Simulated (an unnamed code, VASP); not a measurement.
# Cross-check of TiGe (rocksalt type (invented)) between VASP and the unnamed code

Wanted: the spread between two codes on one cell, functional and k mesh. The cell is generated by rule, not measured, and may not be a known phase. The cell is taken from a series of runs on this material, whose earlier steps may have relaxed, scaled, displaced or heated it; both programs get it as it stands.

Program: the unnamed code. Level of theory: plane waves, with VASP 6.6.1 beside it; PBEsol. Results are calculated unless marked as measured.

**1. Starting point**

Symmetry: Fm-3m, No. 225, cubic system. Conventional cell: a = 5.123 Å, b = 5.123 Å, c = 5.123 Å, α = 90.00°, β = 90.00°, γ = 90.00°. Nearest to Ti lie 6 Ge at 2.56 Å. Ge has 6 Ti at 2.56 Å nearest. Farther neighbours are not listed.

As a file:

```cif
data_structure
_symmetry_space_group_name_H-M 'Fm-3m'
_symmetry_Int_Tables_number 225
_cell_length_a 5.1232
_cell_length_b 5.1232
_cell_length_c 5.1232
_cell_angle_alpha 90.000
_cell_angle_beta 90.000
_cell_angle_gamma 90.000
_cell_volume 134.47
loop_
_atom_site_label
_atom_site_type_symbol
_atom_site_symmetry_multiplicity
_atom_site_Wyckoff_symbol
_atom_site_fract_x
_atom_site_fract_y
_atom_site_fract_z
_atom_site_occupancy
Ti1 Ti 4 a 0.00000 0.00000 0.00000 1
Ge1 Ge 4 b 0.50000 0.00000 0.00000 1
```

**2. VASP: relaxation of cell and atoms, PBEsol**

The relaxed volume is the usual yardstick between codes: in a stiff, nearly cubic crystal its relative difference is about their pressure difference at one cell divided by the bulk modulus.

Lines of VASP's logs that name or quote its potential files are left out.

The input, INCAR:

```
SYSTEM = TiGe
PREC = Accurate
ENCUT = 500
EDIFF = 1E-07
NELM = 120
ISMEAR = 0
SIGMA = 0.1
LREAL = .FALSE.
ALGO = Normal
GGA = PS
NBANDS = 19
LASPH = .TRUE.
LORBIT = 11
LWAVE = .FALSE.
LCHARG = .FALSE.
ISIF = 3
IBRION = 2
NSW = 80
EDIFFG = -0.005
GGA_COMPAT = .FALSE.
NELMIN = 4
```

The input, POSCAR:

```
TiGe
1.0
    0.0000000000      2.5616150000      2.5616150000
    2.5616150000      0.0000000000      2.5616150000
    2.5616150000      2.5616150000      0.0000000000
Ti Ge
1 1
Direct
    0.0000000000      0.0000000000      0.0000000000
    0.5000000000      0.5000000000      0.5000000000
```

The input, KPOINTS:

```
Automatic mesh
0
Gamma
14 14 14
0 0 0
```

PAW data sets: Ti_sv and Ge_d (PBE family, release 64).

The run is started by

```
$ mpirun -np 1 vasp_std
```

Numbers of over 12 decimals in the logs are rounded to 6 here.

The log of the run:

```text
[banner, memory and clock lines left out]
running    1 mpi-ranks, on    1 nodes
 distrk:  each k-point on    1 cores,    1 groups
 distr:  one band on    1 cores,    1 groups

 POSCAR found type information on POSCAR TiGe
 POSCAR found :  2 types and       2 ions
|                                                                             |
|               ----> ADVICE to this user running VASP <----                  |
|                                                                             |
|     You enforced a specific xc type in the INCAR file but a different       |
|     [... a line on the potential file left out ...]
|     I HOPE YOU KNOW WHAT YOU ARE DOING!                                     |
|                                                                             |

 LDA part: xc-table for (Slater+PW92), standard interpolation
 POSCAR, INCAR and KPOINTS ok, starting setup
 FFT: planning ... GRIDC
 FFT: planning ... GRID_SOFT
 FFT: planning ... GRID
 WAVECAR not read
 entering main loop
       N       E                     dE             d eps       ncg     rms          rms(c)
DAV:   1     0.202583980534E+03    0.20258E+03   -0.13224E+04  4223   0.307E+03
DAV:   2     0.723024233173E+01   -0.19535E+03   -0.19122E+03  3958   0.557E+02
DAV:   3    -0.156060544115E+02   -0.22836E+02   -0.22443E+02  4406   0.143E+02
DAV:   4    -0.167721887756E+02   -0.11661E+01   -0.11617E+01  5867   0.305E+01
DAV:   5    -0.167936939733E+02   -0.21505E-01   -0.21501E-01  4630   0.347E+00    0.119E+01
DAV:   6    -0.145235879125E+02    0.22701E+01   -0.12658E+01  4461   0.347E+01    0.378E+00
DAV:   7    -0.143552101242E+02    0.16838E+00   -0.20044E+00  4465   0.154E+01    0.248E+00
DAV:   8    -0.143610548006E+02   -0.58447E-02   -0.30701E-01  4862   0.604E+00    0.121E+00
DAV:   9    -0.143382446199E+02    0.22810E-01   -0.10417E-01  4310   0.351E+00    0.256E-01
DAV:  10    -0.143386346079E+02   -0.38999E-03   -0.44506E-03  4932   0.902E-01    0.629E-02
DAV:  11    -0.143386281103E+02    0.64976E-05   -0.21618E-04  5554   0.195E-01    0.445E-02
DAV:  12    -0.143386254148E+02    0.26955E-05   -0.24431E-05  4709   0.395E-02    0.101E-02
DAV:  13    -0.143386243584E+02    0.10563E-05   -0.24558E-06  4848   0.149E-02    0.392E-03
DAV:  14    -0.143386249715E+02   -0.61302E-06   -0.38047E-07  4470   0.758E-03    0.696E-04
DAV:  15    -0.143386248048E+02    0.16668E-06   -0.47896E-08  2372   0.223E-03    0.293E-04
DAV:  16    -0.143386248118E+02   -0.69813E-08   -0.69344E-09  2180   0.978E-04
   1 F= -.14338625E+02 E0= -.14336970E+02  d E =-.143386E+02
 curvature:   0.00 expect dE= 0.000E+00 dE for cont linesearch  0.000E+00
 trial: gam= 0.00000 g(F)=  0.159E-57 g(S)=  0.762E-04 ort = 0.000E+00 (trialstep = 0.100E+01)
 search vector abs. value=  0.762E-04
 bond charge predicted
       N       E                     dE             d eps       ncg     rms          rms(c)
DAV:   1    -0.143405686627E+02   -0.19439E-02   -0.31066E-02  5151   0.280E+00    0.348E-01
DAV:   2    -0.143390763257E+02    0.14923E-02   -0.72905E-03  4862   0.105E+00    0.122E-01
DAV:   3    -0.143387151908E+02    0.36113E-03   -0.12112E-03  5174   0.401E-01    0.655E-02
DAV:   4    -0.143386289150E+02    0.86276E-04   -0.31556E-04  5839   0.171E-01    0.293E-02
DAV:   5    -0.143386296694E+02   -0.75440E-06   -0.31221E-05  4925   0.722E-02    0.143E-02
DAV:   6    -0.143386305483E+02   -0.87882E-06   -0.13431E-05  5437   0.275E-02    0.634E-03
DAV:   7    -0.143386300325E+02    0.51571E-06   -0.63649E-07  4597   0.912E-03    0.724E-04
DAV:   8    -0.143386300159E+02    0.16604E-07   -0.36379E-08  2442   0.298E-03
   2 F= -.14338630E+02 E0= -.14336977E+02  d E =-.520418E-05
 trial-energy change:   -0.000005  1 .order   -0.000006   -0.000076    0.000064
 step:   0.5339(harm=  0.5438)  dis= 0.00000  next Energy=   -14.338645 (dE=-0.202E-04)
 bond charge predicted
       N       E                     dE             d eps       ncg     rms          rms(c)
DAV:   1    -0.143390649975E+02   -0.43496E-03   -0.67392E-03  5149   0.130E+00    0.162E-01
DAV:   2    -0.143387365170E+02    0.32848E-03   -0.15592E-03  4848   0.487E-01    0.567E-02
DAV:   3    -0.143386600377E+02    0.76479E-04   -0.26045E-04  5236   0.186E-01    0.305E-02
DAV:   4    -0.143386420598E+02    0.17978E-04   -0.68003E-05  5871   0.793E-02    0.137E-02
DAV:   5    -0.143386437731E+02   -0.17133E-05   -0.67857E-06  4897   0.336E-02    0.658E-03
DAV:   6    -0.143386447646E+02   -0.99146E-06   -0.28395E-06  5402   0.122E-02    0.295E-03
DAV:   7    -0.143386450087E+02   -0.24413E-06   -0.12152E-07  3873   0.386E-03    0.351E-04
DAV:   8    -0.143386450195E+02   -0.10758E-07   -0.10407E-08  2135   0.153E-03
   3 F= -.14338645E+02 E0= -.14336991E+02  d E =-.202077E-04
 curvature:  -0.27 expect dE=-0.429E-08 dE for cont linesearch -0.429E-08
 trial: gam=-0.01419 g(F)=  0.677E-58 g(S)=  0.158E-07 ort = 0.110E-05 (trialstep = 0.907E+00)
 search vector abs. value=  0.103E-09
 reached required accuracy - stopping structural energy minimisation
```

OUTCAR, selected parts (step 2):

```text
ion  position               nearest neighbor table
   1  0.000  0.000  0.000-   2 2.56   2 2.56   2 2.56   2 2.56   2 2.56   2 2.56
   2  0.500  0.500  0.500-   1 2.56   1 2.56   1 2.56   1 2.56   1 2.56   1 2.56

  LATTYP: Found a face centered cubic cell.
 ALAT       =     5.1232300000

 Subroutine GETGRP returns: Found 48 space group operations
 (whereof 48 operations were pure point group operations)

The static configuration has the point symmetry O_h .

 Found    104 irreducible k-points:

   k-points           NKPTS =    104   k-points in BZ     NKDIM =    104   number of bands    NBANDS=     19

   dimension x,y,z NGX =    28 NGY =   28 NGZ =   28
   dimension x,y,z NGXF=    56 NGYF=   56 NGZF=   56

   ENCUT  =  500.0 eV  36.75 Ry    6.06 a.u.   6.60  6.60  6.60*2*pi/ulx,y,z

   NELECT =      26.0000    total number of electrons

 k-points in reciprocal lattice and weights: Automatic mesh
   0.00000000  0.00000000  0.00000000       0.000
   0.07142857  0.00000000  0.00000000       0.003
   0.14285714  0.00000000  0.00000000       0.003
   0.21428571  0.00000000  0.00000000       0.003
   0.28571429  0.00000000  0.00000000       0.003
   0.35714286  0.00000000  0.00000000       0.003
   0.42857143  0.00000000  0.00000000       0.003
   0.50000000  0.00000000  0.00000000       0.001
   0.07142857  0.07142857  0.00000000       0.002
[...]
-0.28571429  0.42857143  0.21428571       0.009
  -0.28571429  0.50000000  0.21428571       0.004

 average (electrostatic) potential at core
       1 -72.9270       2 -70.2743

 E-fermi :   7.8841

 k-point     1 :       0.0000    0.0000    0.0000
  band No.  band energies     occupation
    ...
      6     -15.9336      2.00000
      7     -15.8910      2.00000
      8     -15.8910      2.00000
      9     -15.8910      2.00000
     10      -3.0959      2.00000
     11       7.9631      0.26344
     12       7.9631      0.26344
     13       7.9631      0.26343
     14       8.4679      0.00000
     15       8.4679      0.00000
    ...

 k-point     2 :       0.0714    0.0000    0.0000
  band No.  band energies     occupation
    ...
      7     -15.8906      2.00000
      8     -15.8903      2.00000
      9     -15.8903      2.00000
     10      -3.0087      2.00000
     11       7.7769      1.87052
     12       7.9443      0.39438
     13       7.9443      0.39437
     14       8.3135      0.00000
     15       8.3135      0.00000
     16      10.9893      0.00000
    ...

 k-point     3 :       0.1429    0.0000    0.0000
  band No.  band energies     occupation
    ...
      9     -15.8882      2.00000
     10      -2.7507      2.00000
     11       7.1967      2.00000
     12       7.6231      1.99978
     13       7.6231      1.99978
     14       8.2974      0.00000
     15       8.2974      0.00000
     16      10.4952      0.00000
     17      12.2022      0.00000
     18      12.2022      0.00000
    ...

  Total        0.0004672      0.0004672      0.0004672      0.0000000     -0.0000000      0.0000000
  in kB        0.0222392      0.0222392      0.0222392      0.0000000     -0.0000000      0.0000000
  external PRESSURE =       0.0222392 kB  Pullay stress =       0.0000000 kB

  energy-cutoff  :      500.00
  volume of cell :       33.66
      direct lattice vectors                 reciprocal lattice vectors
     0.000000000  2.562685232  2.562685232    -0.195107848  0.195107848  0.195107848
     2.562685232 -0.000000000  2.562685232     0.195107848 -0.195107848  0.195107848
     2.562685232  2.562685232 -0.000000000     0.195107848  0.195107848 -0.195107848

 POSITION                                       TOTAL-FORCE (eV/Angst)
 -----------------------------------------------------------------------------------
      0.00000      0.00000      0.00000         0.000000     -0.000000      0.000000
      2.56269      2.56269      2.56269        -0.000000      0.000000     -0.000000
 -----------------------------------------------------------------------------------
    total drift:                                0.000000      0.000000      0.000000

  FREE ENERGIE OF THE ION-ELECTRON SYSTEM (eV)
  ---------------------------------------------------
  free  energy   TOTEN  =       -14.3386450195 eV

  energy  without entropy=      -14.3353374519  energy(sigma->0) =      -14.33699124

 reached required accuracy - stopping structural energy minimisation

 total charge
# of ion       s       p       d       tot
------------------------------------------
    1        2.165   6.121   1.995  10.281
    2        1.164   1.391  10.014  12.569
--------------------------------------------------
tot          3.329   7.512  12.009  22.850

[... 3 further parts left out ...]
```

CONTCAR:

```
TiGe
   1.00000000000000
     0.0000000000000000    2.5626852320282736    2.5626852320282736
     2.5626852320282736   -0.0000000000000000    2.5626852320282736
     2.5626852320282736    2.5626852320282736   -0.0000000000000000
  Ti              Ge
     1     1
Direct
     0.0000000000000000    0.0000000000000000    0.0000000000000000
     0.5000000000000000    0.5000000000000000    0.5000000000000000
```

**3. The unnamed code: relaxation of cell and atoms, PBEsol**

The unnamed code runs on its default PAW (the set named soft_2) files.

The same cell, functional, mesh and smearing now go to the unnamed code, which takes its cutoff from its data sets.

The input, input.yaml:

```yaml
crystal:
  lattice:
    - [0.0, 2.5616146109, 2.5616146109]
    - [2.5616146109, 0.0, 2.5616146109]
    - [2.5616146109, 2.5616146109, 0.0]
  atoms:
    - { symbol: Ti, position: [0.0, 0.0, 0.0] }
    - { symbol: Ge, position: [0.5, 0.5, 0.5] }
kpoints:
  mp_grid: { grid: [14, 14, 14] }
hamiltonian:
  xc: pbesol
scf:
  occupations: { method: gaussian, width: 0.1 }
output:
  forces: true
  stress: true
  eigenvalues: true
relax:
  adjacent_minimum: "off"
  f_tol: 0.005
  max_steps: 80
  cell: { stress_tol: 0.05 }
```

The run is started by

```
$ dft run input.yaml --threads 2 --pin off --max-ram 5120MiB --backend cpu --events-out ev --progress --plain --runs-dir out
```

The log of the run:

```text
Engine: dft, x86_64-unknown-linux-gnu
Pseudopotentials: kind: paw
Pseudopotential: Ti, paw, valence charge 12, recommended cutoff 420 eV (normal), Ti.paw
Pseudopotential: Ge, paw, valence charge 14, recommended cutoff 420 eV (normal), Ge.paw
Functional definition: PBEsol
  exchange = pbesol_x
  correlation = pbesol_c
Crystal: 2 atoms, lattice volume = 33.618 Å³
Basis set: ecut = 420 eV, 645 PW (Γ), exchange–correlation on 50×50×50 points (8 copies of the dense FFT grid, shifted against one another)
Bands: 17, of which v1, the nominal top of the filled ones, is band 13 counted from 1 (12 counted from 0)
Symmetry: 48 space group operations
Space group: Fm-3m (ITA 225), of the structure as read, at distance tolerance 3.2e-5 Å
k-points: 104 of 2744
Non-local potential: Ti, projectors of the file, l = 0: 3, l = 1: 2, l = 2: 3, l = 3: 1
Non-local potential: Ge, projectors of the file, l = 0: 2, l = 1: 2, l = 2: 3, l = 3: 1
PAW form: soft (Blöchl's): semilocal exchange-correlation on the pseudo side does not see the compensation charge
PAW frozen core: Ti, regenerated for the run's functional, and the local potential with it (the file was generated under x = pbe(κ = 0.804, μ = 0.219515), c = pbe(β = 0.066725))
PAW frozen core: Ge, regenerated for the run's functional, and the local potential with it (the file was generated under x = pbe(κ = 0.804, μ = 0.219515), c = pbe(β = 0.066725))
PAW one-centre angular grid: Ti, 590 points (default); XC on 64 Gauss nodes
PAW one-centre angular grid: Ge, 590 points (default); XC on 64 Gauss nodes
Initial density: superposition of atomic densities (neutral atoms: chi_scale 0, normalization atom), corrected by the library's trained network
Initial wavefunctions: pseudopotential atomic-orbital guess
Functional: x = pbesol(κ = 0.804, μ = 0.123457), c = pbesol(β = 0.046)
SCF iter   1: F=—  HF=-6728.474453 eV  |F-HF|=—  |Δ(HF+E_count)|=         —  Δρ=1.03e-2  dr2=4.27e-2  ethr=1.77e-3  ⟨swp⟩=4.6  Hψ=7356  notcnv=0
preconditioner: auto → Kerker (q_TF=auto, 2.614 Å⁻¹)  [metal: Δε(μ)=0.013 eV  Ē_g=17.108 eV  σ=0.100 eV  W_gap=0.08  n_scr=14 (ndim 8)  ℏωp=27.2 eV  f_vac=0.000  D(μ)=0.59/eV (n_scr^D=0)]
SCF iter   2: F=—  HF=-6728.467760 eV  |F-HF|=—  |Δ(HF+E_count)|=   6.69e-3  Δρ=5.02e-3  dr2=1.10e-2  ethr=1.64e-4  ⟨swp⟩=2.0  Hψ=2962  notcnv=0
SCF iter   3: F=—  HF=-6728.465737 eV  |F-HF|=—  |Δ(HF+E_count)|=   2.02e-3  Δρ=6.49e-4  dr2=1.48e-4  ethr=4.22e-5  ⟨swp⟩=2.0  Hψ=2030  notcnv=0
SCF iter   4: F=—  HF=-6728.465719 eV  |F-HF|=—  |Δ(HF+E_count)|=   1.83e-5  Δρ=2.90e-4  dr2=2.76e-5  ethr=5.69e-7  ⟨swp⟩=2.0  Hψ=2666  notcnv=0
SCF iter   5: F=—  HF=-6728.465703 eV  |F-HF|=—  |Δ(HF+E_count)|=   1.56e-5  Δρ=8.51e-5  dr2=2.46e-6  ethr=1.06e-7  ⟨swp⟩=2.0  Hψ=2690  notcnv=0
SCF iter   6: F=-6728.465703 eV  HF=-6728.465703 eV  |F-HF|=3.41e-8  |Δ(HF+E_count)|=   7.16e-7  Δρ=1.74e-5  dr2=8.99e-8  ethr=3.85e-10  ⟨swp⟩=3.0  Hψ=6561  notcnv=0
SCF 1 converged in 6 iterations: F = -6728.465703 eV  dr2 = 8.99e-8
  greatest PAW one-centre occupation: 0.999 electrons in one spin orbital (limit 2), on the Ti atom at site 0 (counted from 0), in its partial waves of l = 0
relax step   1: F+E_penalty+E_count = -6728.46570270 eV  Δ(F+E_penalty+E_count) = +0.000e0 eV  max|allowed force component| = 1.611e-29 eV/Å  Δτ_max = 0.0000 Å  P = +0.089 GPa  Ω = 33.618 Å³  (6 SCF iters, dr2 threshold 1.00e-7 eV, accepted)
[...]
relax step   2: F+E_penalty+E_count = -6728.46570568 eV  Δ(F+E_penalty+E_count) = -2.973e-6 eV  max|allowed force component| = 6.718e-29 eV/Å  Δτ_max = 0.0000 Å  P = -0.009 GPa  Ω = 33.646 Å³  energy of the carried Pulay correction = -3.929e-6 eV  (6 SCF iters, dr2 threshold 1.99e-8 eV, accepted)
[...]
relax step   3: F+E_penalty+E_count = -6728.46570871 eV  Δ(F+E_penalty+E_count) = -3.029e-6 eV  max|allowed force component| = 4.181e-29 eV/Å  Δτ_max = 0.0000 Å  P = -0.009 GPa  Ω = 33.646 Å³  stress off target by 9.35e-3 GPa  SCF on the basis re-selected at this cell (its energy is not comparable with the rows above)  (6 SCF iters)
basis re-selected at this cell: Δ(F+E_penalty+E_count) = -3.029e-6 eV, ΔP = +0.000 GPa vs the last step (what re-selecting the basis moved, of the pressure what is left beyond the Pulay correction that the steps carried, after the strain that the cell walked since its last selection, with what the two solves' SCF thresholds leave and, on support functions, any second-order correction that the steps lacked; it is no m [...]
SCF converged after 6 iterations
Free energy (F): -6728.465709 eV
Harris-Foulkes:  -6728.465709 eV  (|F-HF|=2.73e-12)
Internal energy: -6728.462404 eV  (E = F + TS)
E sigma→0 (E₀):  -6728.464056 eV
Entropy (-TS):   -0.003305 eV (-1.652 meV/atom)
Fermi energy:    12.868551 eV
--- Per-component energies (eV) ---
  E_band       = -246.918032
  E_kinetic    = 386.357275
  E_local      = -2941.427728  (includes V_loc(G=0)·N_el)
  E_nonlocal   = 429.652641
  E_hartree    = 1275.041995
  E_xc         = -173.469647
  E_vxc        = -188.576247  (∫ρ·V_xc dr)
  E_paw        = -3001.152282  (= ΣΔE_a)
  E_vpaw       = -483.008468  (= ΣTr[D̂ρ^β])
  E_aug_tail   = 0.000504  (compensation charges beyond the density's cutoff)
  E_ewald      = -2704.522482
  E_core_change = 1.057321  (= ΣΔE_core)
  E_smearing   = -0.003305  (= −TS)
  E_closure    = -0.000000  (closes the sum)
  Σ components = -6728.465709   (vs F -6728.465709, Δ=0.00e0)
--- Forces (eV/Å), atoms counted from 1 ---
  atom   1  Ti     0.00000000    -0.00000000     0.00000000
  atom   2  Ge    -0.00000000     0.00000000    -0.00000000
  max |Σ_I F_I| component: 5.94e-29 eV/Å
--- Stress (GPa, compression-positive) ---
       -0.009348      -0.000000      -0.000000
        0.000000      -0.009348      -0.000000
       -0.000000      -0.000000      -0.009348
  P = ⅓ Tr σ = -0.0093 GPa (-0.093 kbar)
--- Band table (eV; the first three rows and the last of 104) ---
  k-point 0: bands = [... 9 lower, 1.8794, 12.9476, 12.9476, 12.9476, 13.4554, 13.4554, 16.2436, 16.2436]
  k-point 1: bands = [... 9 lower, 1.9668, 12.7608, 12.9289, 12.9289, 13.3005, 13.3005, 15.9753, 16.5296]
  k-point 2: bands = [... 9 lower, 2.2257, 12.1795, 12.6080, 12.6080, 13.2837, 13.2837, 15.4823, 17.1895]
  k-point 103: bands = [... 9 lower, 4.9994, 9.6932, 10.0886, 10.8292, 14.4906, 14.7170, 14.7388, 15.1717]
--- Relaxed structure (2 steps of the walk, 2 accepted, 1 SCFs on fresh bases) ---
  F+E_penalty+E_count = -6728.46570871 eV   max|allowed force component| = 4.181e-29 eV/Å   (the final SCF, on the basis selected at the relaxed cell)
  cell:  # Å, volume = 33.6456 Å³
    - [0, 2.562316, 2.562316]
    - [2.562316, 0, 2.562316]
    - [2.562316, 2.562316, 0]
  atoms:
    - { symbol: Ti, position: [0, 0, 0] }
    - { symbol: Ge, position: [0.500000, 0.500000, 0.500000] }
```

Elapsed: 3.9 s, on 2 threads of Intel Xeon Platinum 8488C (Sapphire Rapids), shared host.

Reading the cycles: dr2 is the Hartree energy of the density residual (eV), the measure of convergence; HF is the Harris–Foulkes estimate of the energy, which meets the free energy F at convergence.

**4. Comparison**

Known differences besides the potentials themselves: the cutoff is 420 eV in the unnamed code and 500 eV in VASP; the unnamed code makes its cores anew for this functional, VASP keeps those of its PBE data sets; the unnamed code adds a Pulay correction to the stress that steers its cell, VASP none. Total energies have different zeros and are not compared.

Compared:

```
                                         quantity  unnamed  VASP  difference
                                      volume (Å³)   33.65  33.66     -0.04 %
edge a after relaxation, in the typed setting (Å)   3.624  3.624     -0.01 %
```

**5. Results**

```yaml
difference_in_volume_relaxation_of_cell_and_atoms_pbesol: -0.043 %
```

The difference in volume is -0.043 % (relaxation of cell and atoms, PBEsol), within the 1.2 % picked in this series as the mark of a large difference, as far as the stopping tolerances let one tell. Such differences can come from data sets, numerical settings and the points named under the comparisons, not from the functional's error against experiment.

[Lines on the potential files, build, host, timing and source positions are cut from VASP's logs without a mark.]

[Logs are printed without paths, hosts, clocks, repeated set-up lines and the standing remarks that a program may print on its own settings, such as how far it seeks lower states.]

[Hosts, paths, dates, database ids (printed as entryN), source tags and the programs' standing remarks are cut or masked in the printed files.]

[VASP runs that did not converge can be left out without a line of their own.]
